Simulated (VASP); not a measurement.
# NbTe2 in VASP: further runs, part 2 of 2

VASP 6.6.1.

### 3 Single point, PBE+D3(BJ)

This run uses another cell than the first one, of 101.02 Å³/atom, 0.847 times its volume.

INCAR

```
  PREC = Accurate
  ENCUT = 520
  EDIFF = 1E-7
  ISMEAR = 0
  SIGMA = 0.1
  LREAL = F
  LASPH = T
  NELM = 100
  ALGO = Fast
  ISIF = 2
  LWAVE = F
  LCHARG = F
  LDIPOL = T
  IDIPOL = 3
  DIPOL = 0.5 0.5 0.500
  GGA = PE
  IVDW = 12
  NBANDS = 20
```

KPOINTS

```
Automatic mesh
0
Gamma
  15 15 1
```

POSCAR

```
NbTe2
1.0
    3.3070000000      0.0000000000      0.0000000000
   -1.6535000000      2.8639460103      0.0000000000
    0.0000000000      0.0000000000     32.0000000000
Nb Te
1 2
Direct
    0.0000000000      0.0000000000      0.5000000000
    0.3333333333      0.6666666667      0.5545781250
    0.6666666667      0.3333333333      0.4454218750
```

Potentials or basis: VASP PAW PBE potentials, release 64 (Nb_sv, Te).

Launch:

```sh
$ cat potpaw_PBE.64/Nb_sv/POTCAR potpaw_PBE.64/Te/POTCAR > POTCAR
$ mpirun -np 1 vasp_std > vasp.out
```

OUTCAR:

```text
PREC = Accurate
   ENCUT = 520
   EDIFF = 1E-7
   ISMEAR = 0
   LREAL = F
   LASPH = T
   NELM = 100
   ISIF = 2
   GGA = PE
   IVDW = 12
 IVDW          = 12

 ion  position               nearest neighbor table
   1  0.000  0.000  0.500-   2 2.59   3 2.59   2 2.59   3 2.59   3 2.59   2 2.59
   2  0.333  0.667  0.555-   1 2.59   1 2.59   1 2.59
   3  0.667  0.333  0.445-   1 2.59   1 2.59   1 2.59

  LATTYP: Found a hexagonal cell.
 ALAT       =     3.3070000000
 C/A-ratio  =     9.6764439069

  Lattice vectors:

 A1 = (   3.3070000000,   0.0000000000,   0.0000000000)
 A2 = (  -1.6535000000,   2.8639460103,   0.0000000000)
 A3 = (   0.0000000000,   0.0000000000,  32.0000000000)

Analysis of symmetry for initial positions (statically):
=====================================================================
 Subroutine PRICEL returns:
 Original cell was already a primitive cell.

 Routine SETGRP: Setting up the symmetry group for a
 hexagonal supercell.

 Subroutine GETGRP returns: Found 12 space group operations
 (whereof 12 operations were pure point group operations)
 out of a pool of 24 trial point group operations.

The static configuration has the point symmetry D_3d.

Analysis of symmetry for dynamics (positions and initial velocities):
=====================================================================
 Subroutine PRICEL returns:
 Original cell was already a primitive cell.

 Routine SETGRP: Setting up the symmetry group for a
 hexagonal supercell.

 Subroutine GETGRP returns: Found 12 space group operations
 (whereof 12 operations were pure point group operations)
 out of a pool of 24 trial point group operations.

The dynamic configuration has the point symmetry D_3d.

 Subroutine INISYM returns: Found 12 space group operations
 (whereof 12 operations are pure point group operations),
 and found     1 'primitive' translations
[... 121 lines left out ...]
   LORBIT       =      0    0 simple, 1 ext, 2 COOP (PROOUT), +10 PAW based schemes
   GGA     = PE    functional components
   LHFCALC =     F    Hartree Fock is set to
   AEXX    =    0.0000 exact exchange contribution
   IVDW    =    12    specifies the selected vdW correction
   LEPSILON=     F    determine dielectric tensor
   LRPA    =     F    only Hartree local field effects (RPA)
 non-spin polarized calculation
 RMM-DIIS sequential band-by-band and
 Gauss-broadening in eV      SIGMA  =   0.10
  energy-cutoff  :      520.00
  volume of cell :      303.07
 maximum number of plane-waves:      8206
 NGX is ok and might be reduce to    28
   NGX = 13   NGY = 13   NGZ =119

 dipolmoment           0.000000      0.000000     -0.000000 electrons x Angstroem

 number of electron      25.0000001 magnetization

 dipolmoment           0.000000      0.000000      0.000000 electrons x Angstroem

 Free energy of the ion-electron system (eV)
  ---------------------------------------------------
  ext. energy  EPLUGINS =         0.00000000
  ---------------------------------------------------
  free energy    TOTEN  =       -16.08230301 eV

  energy without entropy =      -16.06712998  energy(sigma->0) =      -16.07471649

 E-fermi :  -1.2841     XC(G=0):  -2.7829

 val. band max:       -1.3323027750   @ k =   0.3333   0.0667   0.0000
 cond. band min:      -1.2818215308   @ k =   0.0667   0.0000   0.0000
 fundamental gap:      0.0504812442
 Fermi energy:        -1.2840937391

 k-point     1 :       0.0000    0.0000    0.0000
  band No.  band energies     occupation
      1     -55.9080      2.00000
      2     -32.2751      2.00000
      3     -31.9564      2.00000
      4     -31.9564      2.00000
      5     -15.2461      2.00000
      6     -14.0225      2.00000
[... 541 lines left out ...]
     19       5.1012      0.00000
     20       6.7052      0.00000

 [... further k-points ...]

------------------------ aborting loop because EDIFF is reached ----------------------------------------

 vacuum level on the upper side and lower side of the slab       (xc-potential included)        -0.118        -0.118

 Edisp (eV)   -1.44611

 E8    (eV) :    -0.7120

  FORCE on cell =-STRESS in cart. coord.  units (eV):
  Direction    XX          YY          ZZ          XY          YZ          ZX
  --------------------------------------------------------------------------------------
  -------------------------------------------------------------------------------------
  Total      12.27886    12.27886    14.24566     0.00000     0.00000     0.00000
  in kB      64.91119    64.91119    75.30852     0.00000     0.00000     0.00000
  external pressure =       68.38 kB  Pullay stress =        0.00 kB

 VOLUME and BASIS-vectors are now :
 -----------------------------------------------------------------------------
  energy-cutoff  :      520.00
  volume of cell :      303.07
      direct lattice vectors                 reciprocal lattice vectors
     3.307000000  0.000000000  0.000000000     0.302388872  0.174584297  0.000000000
    -1.653500000  2.863946010  0.000000000     0.000000000  0.349168593  0.000000000
     0.000000000  0.000000000 32.000000000     0.000000000  0.000000000  0.031250000

 POSITION                                       TOTAL-FORCE (eV/Angst)
 -----------------------------------------------------------------------------------
      0.00000      0.00000     16.00000        -0.000000      0.000000     -0.000000
     -0.00000      1.90930     17.74650        -0.000000     -0.000000      4.084467
      1.65350      0.95465     14.25350         0.000000      0.000000     -4.084467
 -----------------------------------------------------------------------------------
    total drift:                               -0.000000     -0.000000      0.000000

  FREE ENERGIE OF THE ION-ELECTRON SYSTEM (eV)
  ---------------------------------------------------
  free  energy   TOTEN  =       -17.5284171934 eV

  energy  without entropy=      -17.5132441596  energy(sigma->0) =      -17.52083068

 vacuum level on the upper side and lower side of the slab         3.170         3.170
```

OSZICAR:

```text
N       E                     dE             d eps       ncg     rms          rms(c)
DAV:   1     0.158050250557E+03    0.15805E+03   -0.10937E+04  1440   0.907E+02
DAV:   2     0.130785370856E+01   -0.15674E+03   -0.15072E+03  1576   0.232E+02
DAV:   3    -0.161356550586E+02   -0.17444E+02   -0.17254E+02  2064   0.654E+01
[... 13 lines left out ...]
RMM:  17    -0.160822593832E+02   -0.37488E-04   -0.24493E-05  1893   0.224E-02    0.381E-03
RMM:  18    -0.160822849769E+02   -0.25594E-04   -0.12210E-05  1820   0.157E-02    0.306E-03
RMM:  19    -0.160822969085E+02   -0.11932E-04   -0.59724E-06  1706   0.110E-02    0.170E-03
RMM:  20    -0.160823024858E+02   -0.55773E-05   -0.31804E-06  1639   0.869E-03    0.911E-04
RMM:  21    -0.160823030689E+02   -0.58305E-06   -0.16680E-06  1490   0.616E-03    0.920E-04
RMM:  22    -0.160823030097E+02    0.59191E-07   -0.77456E-07  1379   0.444E-03
   1 F= -.17528417E+02 E0= -.17520831E+02  d E =-.151730E-01
```

stdout:

```text
POSCAR found type information on POSCAR NbTe
 POSCAR found :  2 types and       3 ions
 scaLAPACK will be used
 LDA part: xc-table for (Slater+PW92), standard interpolation
 POSCAR, INCAR and KPOINTS ok, starting setup
 FFT: planning ... GRIDC
 FFT: planning ... GRID_SOFT
 FFT: planning ... GRID
 WAVECAR not read
 entering main loop
WARNING in EDDRMM: call to ZHEGV failed, returncode =   6  3      7
WARNING in EDDRMM: call to ZHEGV failed, returncode =   8  4      7
WARNING in EDDRMM: call to ZHEGV failed, returncode =   8  4      8
WARNING in EDDRMM: call to ZHEGV failed, returncode =   6  3      9
WARNING in EDDRMM: call to ZHEGV failed, returncode =   8  4     10
WARNING in EDDRMM: call to ZHEGV failed, returncode =   6  3     15
WARNING in EDDRMM: call to ZHEGV failed, returncode =   8  4     14
 num prob  num prob  num prob WARNING in EDDRMM: call to ZHEGV failed, returncode =   6  3      8
 num prob RMM:  21    -0.160823030689E+02   -0.58305E-06   -0.16680E-06  1490   0.616E-03    0.920E-04
 num prob  num prob  num prob  num prob RMM:  22    -0.160823030097E+02    0.59191E-07   -0.77456E-07  1379   0.444E-03
```

Run time: 5.4 min. Hardware: 1 thread of AMD EPYC 7R13 (Zen 3), shared host; peak memory 0.5 GiB.

Results:

| Quantity | Value |
| --- | --- |
| Free energy | -17.5284 eV |
| Largest force | 4.084 eV/Å |
| Band gap on the k mesh | none (metal or under the smearing width) |
| Dispersion energy per atom | -0.482 eV |

Forces in eV/Å, atoms in the order of the input:
```
Nb   0.000  0.000  0.000
Te   0.000  0.000  4.084
Te   0.000  0.000 -4.084
```

The run has no spin-orbit coupling, so splittings on Te are missing.
